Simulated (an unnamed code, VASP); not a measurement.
Two plane-wave programs on Sc2InN3

The input INCAR:

```
SYSTEM = Sc2InN3
PREC = Accurate
ENCUT = 600
EDIFF = 1E-6
ISMEAR = 0
SIGMA = 0.1
LREAL = .FALSE.
LASPH = .TRUE.
NELM = 80
ALGO = Normal
ISIF = 3
LWAVE = .FALSE.
LCHARG = .FALSE.
GGA = PE
IBRION = 2
NSW = 90
EDIFFG = -0.04
```

KPOINTS

```
Automatic mesh
0
G
  6 6 2
  0 0 0
```

POSCAR

```
Sc2InN3
1.0
    3.4264760500      0.0000000000      0.0000000000
   -1.7132380200      2.9674153000      0.0000000000
    0.0000000000      0.0000000000      8.3872187400
Sc In N
2 1 3
Direct
    0.3333333300      0.6666666700      0.6559943000
    0.6666666700      0.3333333300      0.3440057000
    0.0000000000      0.0000000000      0.0000000000
    0.3333333300      0.6666666700      0.1659022100
    0.6666666700      0.3333333300      0.8340977900
    0.0000000000      0.0000000000      0.5000000000
```

Input for the unnamed code:

```yaml
crystal:
  lattice:
    - [3.42647605, 0.0, 0.0]
    - [-1.71323802, 2.9674153, 0.0]
    - [0.0, 0.0, 8.38721874]
  atoms:
    - { symbol: Sc, position: [0.33333333, 0.66666667, 0.6559943] }
    - { symbol: Sc, position: [0.66666667, 0.33333333, 0.3440057] }
    - { symbol: In, position: [0.0, 0.0, 0.0] }
    - { symbol: "N", position: [0.33333333, 0.66666667, 0.16590221] }
    - { symbol: "N", position: [0.66666667, 0.33333333, 0.83409779] }
    - { symbol: "N", position: [0.0, 0.0, 0.5] }
basis:
  ecutwfc: 420
kpoints:
  mp_grid: { grid: [6, 6, 2] }
hamiltonian:
  xc: pbe
scf:
  occupations: { method: gaussian, width: 0.1 }
  lower_state_search: "off"
output:
  forces: true
  stress: true
  eigenvalues: true
relax:
  adjacent_minimum: "off"
  f_tol: 0.04
  max_steps: 70
  cell: { stress_tol: 0.4 }
```

Change from the starting cell: species swapped into the CaSm2S3 type (P-3m1, No. 164).

Alike in both runs: task relaxation of cell and atoms; functional PBE; k mesh 6 × 6 × 2; occupations gaussian, width 0.1 eV; no spin polarisation.

```csv
,VASP,unnamed code
version,VASP 6.6.1,unnamed code
potentials or method,"VASP PAW PBE potentials, release 64 (Sc_sv, In_d, N)","scalar-relativistic, plane waves, PAW"
plane-wave cutoff (eV),600,420
valence electrons in the cell,50,50
```

The unnamed code gave:

```
gap on the k mesh at the Fermi level, each at its own relaxed structure (eV) : 1.04
relaxed volume (Å³/atom)                                                     : 11.99
relaxed cell length with the largest relative difference (Å)                 : 3.249
energy change over the relaxation (meV/atom)                                 : -222
```

Task: Which values does VASP return?

Result: gap on the k mesh at the Fermi level, each at its own relaxed structure (eV): 1.03; relaxed volume (Å³/atom): 12.03; relaxed cell length with the largest relative difference (Å): 3.255; energy change over the relaxation (meV/atom): -216.

Caveats: the volume moved by over 15 % (VASP); spin-orbit coupling is left out, which moves the levels of the heavy elements. A k mesh can miss the band edges.

How long it took:

- unnamed code: 17 s of wall time on 1 thread of an Arm Neoverse V2, started by `dft run input.yaml --threads 1 --pin off --max-ram 2560MiB --backend cpu --events-out ev --progress --plain --runs-dir out`.

Each time is that of a single run on a shared host, so it is rough. The unnamed code's time covers its whole relaxation, of 7 steps. The unnamed code was a development build. These times show the scale of the cost.
